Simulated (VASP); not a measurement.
Here is the system:

```
BaS
1.0
    0.00000     3.48792     3.48792
    3.48792     0.00000     3.48792
    3.48792     3.48792     0.00000
Ba S
1 1
Direct
  0.00000   0.00000   0.00000
  0.25000   0.25000   0.25000
```

The numbers are results of PBEsol GGA, VASP's PBE PAW potentials (set 64) (plane waves; VASP), not measurements. Run with 400 eV cut-off, 7×7×7 Γ-centred mesh, tetrahedra with Blöchl corrections, potentials Ba_sv S.

Unless said otherwise, spin-orbit coupling is left out, though it shifts the bands of the heavy elements here.

Q: Tabulate the total density of states (states/eV per cell) against energy (eV; zero at the valence-band maximum or, without a gap, the Fermi level).

A: 
(E (eV), DOS (states/eV)): (-9.98, 0.00); (-9.52, 0.61); (-9.17, 3.77); (-8.71, 0.00); (-8.36, 0.00); (-7.90, 0.00); (-7.55, 0.00); (-7.08, 0.00); (-6.62, 0.00); (-6.27, 0.00); (-5.81, 0.00); (-5.46, 0.00); (-5.00, 0.00); (-4.65, 0.00); (-4.18, 0.00); (-3.84, 0.00); (-3.37, 0.00); (-2.91, 0.00); (-2.56, 0.00); (-2.10, 0.00); (-1.75, 0.00); (-1.29, 0.00); (-0.94, 2.64); (-0.47, 7.69); (-0.01, 2.99); (0.34, 0.00); (0.80, 0.00); (1.15, 0.00); (1.61, 0.00); (1.96, 0.00); (2.43, 0.00); (2.77, 0.00); (3.24, 0.12); (3.70, 2.14); (4.05, 2.07); (4.51, 5.29); (4.86, 1.00); (5.33, 2.46); (5.67, 1.98); (6.14, 1.02)
Within 2 eV below the valence-band maximum the largest weight inside VASP's projection spheres is S p.

The structure was generated: BaS was put into the zinc blende type (F-43m), which need not be its known phase. It was relaxed first, which changed the volume by -16 %.
